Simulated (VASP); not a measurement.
Level of theory: vdW-DF-cx, VASP's PBE PAW potentials (set 64) (plane waves; VASP).

A VASP calculation is set up with these files.

POSCAR:
```
CuAu
1.0
  2.8462409839   0.0000000000   0.0000000000
  0.0000000000   2.8462409839   0.0000000000
  0.0000000000   0.0000000000   3.5440774069
Cu Au
1 1
direct
  0.0000000000   0.0000000000   0.0000000000
  0.5000000000   0.5000000000   0.5000000000
```

File KPOINTS:
```
k-points along high-symmetry lines
10
Line-mode
Reciprocal
  0.000000   0.000000   0.000000 ! GAMMA
  0.000000   0.500000   0.000000 ! X

  0.000000   0.500000   0.000000 ! X
  0.500000   0.500000   0.000000 ! M

  0.500000   0.500000   0.000000 ! M
  0.000000   0.000000   0.000000 ! GAMMA

  0.000000   0.000000   0.000000 ! GAMMA
  0.000000   0.000000   0.500000 ! Z

  0.000000   0.000000   0.500000 ! Z
  0.000000   0.500000   0.500000 ! R

  0.000000   0.500000   0.500000 ! R
  0.500000   0.500000   0.500000 ! A

  0.500000   0.500000   0.500000 ! A
  0.000000   0.000000   0.500000 ! Z

  0.000000   0.500000   0.000000 ! X
  0.000000   0.500000   0.500000 ! R

  0.500000   0.500000   0.000000 ! M
  0.500000   0.500000   0.500000 ! A
```

INCAR:
```
AGGAC=0.0
ALGO=Normal
EDIFF=1E-7
ENCUT=520
GGA=CX
ICHARG=11
ISMEAR=0
LASPH=T
LCHARG=F
LMAXMIX=6
LORBIT=11
LREAL=F
LUSE_VDW=T
LWAVE=F
NELM=100
PREC=Accurate
SIGMA=0.05
SYSTEM=CuAu
```

POTCAR, in this order: Cu Au (PBE.64 set). Program: vasp_std. Read from the step before: CHGCAR.

Output

File OUTCAR:
```
 ion  position               nearest neighbor table
   1  0.000  0.000  0.000-   2 2.68   2 2.68   2 2.68   2 2.68   2 2.68   2 2.68   2 2.68   2 2.68
  LATTYP: Found a simple tetragonal cell.
 ALAT       =     2.8462409839
 C/A-ratio  =     1.2451782639
 Subroutine PRICEL returns:
 Original cell was already a primitive cell.
 Subroutine GETGRP returns: Found 16 space group operations
The static configuration has the point symmetry D_4h.
The dynamic configuration has the point symmetry D_4h.
 Subroutine INISYM returns: Found 16 space group operations
   k-points           NKPTS =     90   k-points in BZ     NKDIM =     90   number of bands    NBANDS=     15
   number of dos      NEDOS =    301   number of ions     NIONS =      2
   total plane-waves  NPLWV =  16128
   dimension x,y,z NGX =    24 NGY =   24 NGZ =   28
   dimension x,y,z NGXF=    48 NGYF=   48 NGZF=   56
   ions per type =               1   1
   PREC   = accura    normal or accurate (medium, high low for compatibility)
   ISTART =      0    job   : 0-new  1-cont  2-samecut
   ICHARG =     11    charge: 1-file 2-atom 10-const
   ISPIN  =      1    spin polarized calculation?
   LNONCOLLINEAR =      F non collinear calculations
   LSORBIT =      F    spin-orbit coupling
   INIWAV =      1    electr: 0-lowe 1-rand  2-diag
   ENCUT  =  520.0 eV  38.22 Ry    6.18 a.u.   5.29  5.29  6.59*2*pi/ulx,y,z
   NELM   =    100;   NELMIN=  2; NELMDL= -5     # of ELM steps
   EDIFF  = 0.1E-06   stopping-criterion for ELM
   LREAL  =      F    real-space projection
   NLSPLINE    = F    spline interpolate recip. space projectors
   LMAXMIX     =    6 max onsite mixed and CHGCAR
   VOSKOWN=      0    Vosko Wilk Nusair interpolation
   EDIFFG = 0.1E-05   stopping-criterion for IOM
   NSW    =      0    number of steps for IOM
   NBLOCK =      1;   KBLOCK =      1    inner block; outer block
   IBRION =     -1    ionic relax: 0-MD 1-quasi-New 2-CG
   NFREE  =      0    steps in history (QN), initial steepest desc. (CG)
   ISIF   =      2    stress and relaxation
   ISYM   =      2    0-nonsym 1-usesym 2-fastsym
   TEIN   =    0.0    initial temperature
   TEBEG  =    0.0;   TEEND  =   0.0 temperature during run
   SMASS  =  -3.00    Nose mass-parameter (am)
   PSTRESS=    0.0 pullay stress
   NELECT =      22.0000    total number of electrons
   EFERMI =   0.00;   METHOD = LEGACY
   ISMEAR =     0;   SIGMA  =   0.05  broadening in eV -4-tet -1-fermi 0-gaus
   IALGO  =     38    algorithm
   LDIAG  =      T    sub-space diagonalisation (order eigenvalues)
   IMIX   =      4    mixing-type and parameters
     AMIX     =   0.40;   BMIX     =  1.00
     AMIX_MAG =   1.60;   BMIX_MAG =  1.00
     AMIN     =   0.10
   GGA     = CX    functional components
   VOSKOWN =     0    Vosko Wilk Nusair interpolation
   LHFCALC =     F    Hartree Fock is set to
   LHFONE  =     F    Hartree Fock one center treatment
   AEXX    =    0.0000 exact exchange contribution
   LUSE_VDW   =     T    switch on vdW DFT
   IVDW    =     0    specifies the selected vdW correction
   LEPSILON=     F    determine dielectric tensor
   LRPA    =     F    only Hartree local field effects (RPA)
  energy-cutoff  :      520.00
  volume of cell :       28.71
      direct lattice vectors                 reciprocal lattice vectors
     2.846240984  0.000000000  0.000000000     0.351340595  0.000000000  0.000000000
     0.000000000  2.846240984  0.000000000     0.000000000  0.351340595  0.000000000
     0.000000000  0.000000000  3.544077407     0.000000000  0.000000000  0.282160880
 k-point     1 :   0.0000 0.0000 0.0000  plane waves:     781
 k-point     2 :   0.0000 0.0556 0.0000  plane waves:     783
 k-point     3 :   0.0000 0.1111 0.0000  plane waves:     781
 k-point     4 :   0.0000 0.1667 0.0000  plane waves:     785
 k-point     5 :   0.0000 0.2222 0.0000  plane waves:     783
 k-point     6 :   0.0000 0.2778 0.0000  plane waves:     779
 k-point     7 :   0.0000 0.3333 0.0000  plane waves:     776
 k-point     8 :   0.0000 0.3889 0.0000  plane waves:     782
 k-point     9 :   0.0000 0.4444 0.0000  plane waves:     786
...
```

OSZICAR:
```
       N       E                     dE             d eps       ncg     rms          rms(c)
DAV:   1     0.140534037879E+03    0.14053E+03   -0.11562E+04  2754   0.213E+03
DAV:   2     0.358178262276E+01   -0.13695E+03   -0.12909E+03  2784   0.339E+02
DAV:   3    -0.108243268538E+01   -0.46642E+01   -0.44808E+01  3303   0.727E+01
DAV:   4    -0.113480521589E+01   -0.52373E-01   -0.52355E-01  3270   0.657E+00
DAV:   5    -0.113658000330E+01   -0.17748E-02   -0.17747E-02  4003   0.131E+00
DAV:   6    -0.113660173932E+01   -0.21736E-04   -0.21735E-04  3432   0.948E-02
DAV:   7    -0.113660252245E+01   -0.78313E-06   -0.78367E-06  3887   0.151E-02
DAV:   8    -0.113660253041E+01   -0.79554E-08   -0.88367E-08  2593   0.117E-03
   1 F= -.11366025E+01 E0= -.11351823E+01  d E =-.284039E-02
```

### OUTCAR
```
 val. band max:        8.3427496524   @ k =   0.4444   0.4444   0.0000

 cond. band min:       8.3530623577   @ k =   0.0000   0.5000   0.1667



 k-point     1 :       0.0000    0.0000    0.0000
  band No.  band energies     occupation
      1      -1.1231      2.00000
      2       2.1773      2.00000
      3       2.3015      2.00000
      4       4.6075      2.00000
      5       4.6075      2.00000
      6       5.5553      2.00000
      7       6.0133      2.00000
      8       6.6739      2.00000
      9       7.0678      2.00000
     10       7.2897      2.00000
     11       7.2897      2.00000
     12      11.6248      0.00000
     13      17.8603      0.00000
     14      18.1859      0.00000
     15      18.1859      0.00000

 k-point     2 :       0.0000    0.0556    0.0000
  band No.  band energies     occupation
      1      -1.0528      2.00000
      2       2.2137      2.00000
      3       2.3384      2.00000
      4       4.5722      2.00000
      5       4.6247      2.00000
      6       5.5286      2.00000
      7       6.0237      2.00000
      8       6.6672      2.00000
      9       7.0327      2.00000
     10       7.1885      2.00000
     11       7.2731      2.00000
     12      11.8187      0.00000
     13      17.3365      0.00000
     14      18.2464      0.00000
     15      18.3109      0.00000

 k-point     3 :       0.0000    0.1111    0.0000
  band No.  band energies     occupation
      1      -0.8454      2.00000
      2       2.3028      2.00000
      3       2.4644      2.00000
      4       4.4687      2.00000
      5       4.6755      2.00000
      6       5.4502      2.00000
      7       6.0497      2.00000
      8       6.6516      2.00000
      9       6.9371      2.00000
     10       6.9399      2.00000
     11       7.2243      2.00000
     12      12.3448      0.00000
     13      16.2080      0.00000
     14      18.2691      0.00000
     15      18.6756      0.00000

...
```

The density is held fixed in this step, so its total energy and stress have no physical meaning. Unless said otherwise, spin-orbit coupling is left out, though it shifts the bands of the heavy elements here.

The compound is CuAu in the L1_0 structure. It was relaxed first. It is a metal: the "val. band max" and "cond. band min" in the log are only the sampled levels next to the Fermi level that VASP sets from the k-points of this path, not the edges of a gap.
